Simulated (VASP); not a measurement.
Crystal: CoCl2.

```
Co Cl
1.0
     0.00000    3.06186    3.06186
     3.06186    0.00000    3.06186
     3.06186    3.06186    0.00000
Co Cl
1 2
Direct
  0.00000 0.00000 0.00000
  0.25000 0.25000 0.25000
  0.75000 0.75000 0.75000
```

The cell comes from a database or a generator and needn't be the stable form of this composition.

Base run:

| Item | Value |
| --- | --- |
| Program | VASP 6.6.1 |
| Functional | LDA |
| Potentials or basis | VASP PAW LDA potentials, release 64 (Co, Cl) |
| Cutoff | 520 eV |
| k mesh | 5 × 5 × 5 |
| Occupations | gaussian, width 0.05 eV |
| Spin | collinear spin, ferromagnetic start |
| Starting moments | [2.0, 0.0, 0.0] μB |
| Hubbard terms | Co d U = 3 eV |

Its results: band gap on the k mesh 1.43 eV, direct; pressure -5.7 GPa; net moment 3.00 μB per cell; site moments Co +2.58; Cl +0.16 μB.

Q: The run is repeated on the same cell with these changes: hubbard terms from Co d U = 3 eV to Co d U = 7 eV. What comes out?

A: Band gap on the k mesh 2.53 eV, direct; pressure -3.8 GPa; net moment 3.00 μB per cell; site moments Co +2.77; Cl +0.09 μB.

Caveats: an odd mesh through Γ misses points on the zone boundary, where band edges often lie; a cell with one magnetic atom can't hold antiferromagnetic order, which such compounds often take.

Run times: of two timed runs behind this (LDA+U single point; inputs of 3 atoms), the shorter took 47 s of wall time and the longer 58 s, on one MPI rank of AMD EPYC 7571. Launch command: `mpirun -np 1 vasp_std > vasp.out`. The hosts were shared with other jobs, which can slow a run.
